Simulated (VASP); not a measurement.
These are SCAN meta-GGA, VASP's PBE PAW potentials (set 64) (plane waves; VASP) values and carry that method's errors.

A VASP calculation is set up with these files.

### KPOINTS
```
K-points
0
gamma
6 6 6
```

INCAR:
```
SYSTEM = LaAlO3
PREC = Accurate
ENCUT = 520
EDIFF = 1E-7
NELM = 100
ALGO = Normal
LREAL = .FALSE.
LASPH = .TRUE.
ISMEAR = 0
SIGMA = 0.05
METAGGA = SCAN
LMIXTAU = .TRUE.
LMAXMIX = 6
LWAVE = .FALSE.
LCHARG = .FALSE.
ISIF = 2
```

**POSCAR**
```
LaAlO3
1
    3.8528536215     0.0000000000     0.0000000000
    0.0000000000     3.8528536215     0.0000000000
    0.0000000000     0.0000000000     3.8528536215
La Al O
1 1 3
Direct
  0.0000000000   0.0000000000   0.0000000000
  0.5000000000   0.5000000000   0.5000000000
  0.5000000000   0.0000000000   0.5000000000
  0.0000000000   0.5000000000   0.5000000000
  0.5000000000   0.5000000000   0.0000000000
```

POTCAR, in this order: La Al O (PBE.64 set). Program: vasp_std.

Question: Estimate the energy per atom (σ→0), pressure, band gap (on the k-mesh).

Answer: 
- energy per atom (σ→0): -17.575 eV/atom
- band gap (on the k-mesh): 3.90 eV
- pressure: -11.08 GPa

### OSZICAR
```
...
DAV:  17    -0.878770359473E+02   -0.30127E-04   -0.42006E-05  1448   0.623E-02    0.917E-03
DAV:  18    -0.878770548168E+02   -0.18870E-04   -0.41039E-05  1440   0.606E-02    0.245E-03
DAV:  19    -0.878770553127E+02   -0.49587E-06   -0.55173E-06  1256   0.283E-02    0.207E-03
DAV:  20    -0.878770538165E+02    0.14962E-05   -0.14799E-06  1232   0.156E-02    0.822E-04
DAV:  21    -0.878770548031E+02   -0.98666E-06   -0.49970E-07  1112   0.734E-03    0.113E-03
DAV:  22    -0.878770551693E+02   -0.36619E-06   -0.14818E-07   716   0.477E-03    0.565E-04
DAV:  23    -0.878770552104E+02   -0.41097E-07   -0.64175E-08   628   0.389E-03
   1 F= -.87877055E+02 E0= -.87877055E+02  d E =-.291097E-12
```

The compound is LaAlO3 in the cubic perovskite structure, the ideal cubic form; the compound distorts at low or room temperature. This cell is one point of a volume scan, at 1.06 of the reference volume.
